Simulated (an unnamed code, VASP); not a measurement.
**Two plane-wave programs on KCa3O**

```
CELL_PARAMETERS angstrom
5.28212 0.00000 0.00000
0.00000 5.28212 0.00000
0.00000 0.00000 5.28212
ATOMIC_POSITIONS crystal
K 0.50000 0.50000 0.50000
Ca 0.50000 0.00000 0.00000
Ca 0.00000 0.50000 0.00000
Ca 0.00000 0.00000 0.50000
O 0.00000 0.00000 0.00000
```

The cell was built by a generator and needn't be a form met in nature.

Alike in both runs: functional r2SCAN; k mesh 7 × 7 × 7; no spin polarisation.

The unnamed code relaxed the structure, and its values are those at the end. VASP's run is a single point on that final structure, the one shown.

|  | VASP | unnamed code |
| --- | --- | --- |
| version | VASP 6.6.1 | unnamed code |
| potentials or method | VASP PAW PBE potentials, release 64 (K_sv, Ca_sv, O) | PAW plane waves |
| plane-wave cutoff (eV) | 520 | 500 |
| occupations | fermi-dirac, width 0.1 eV | fermi-dirac |
| valence electrons in the cell | 45 | 45 |

|  | VASP | unnamed code | unnamed code less VASP |
| --- | --- | --- | --- |
| pressure (GPa) | 0.1 | 0.0 | -0.10 |

Caveats: the PAW data sets were made with another functional, which shifts forces and pressure a little (VASP); an odd number of electrons without spin polarisation forces a metal; a magnetic or distorted state may lie lower.

Cost of the runs:

|  | unnamed code | VASP |
| --- | --- | --- |
| wall time | 47 s | not given |
| run on | 2 threads | 1 core |
| processor | Intel Xeon Platinum 8559C (Emerald Rapids) | Intel Xeon 6975P-C (Granite Rapids) |
| launch command | `dft run input.yaml --threads 2 --pin off --max-ram 3584MiB --backend cpu --events-out ev --progress --plain --runs-dir out` | `mpirun -np 1 vasp_std > vasp.out` |

Each run was timed once on a host shared with other jobs, which can slow it. The unnamed code's time covers its whole relaxation, of 7 steps. The unnamed code was a development build.
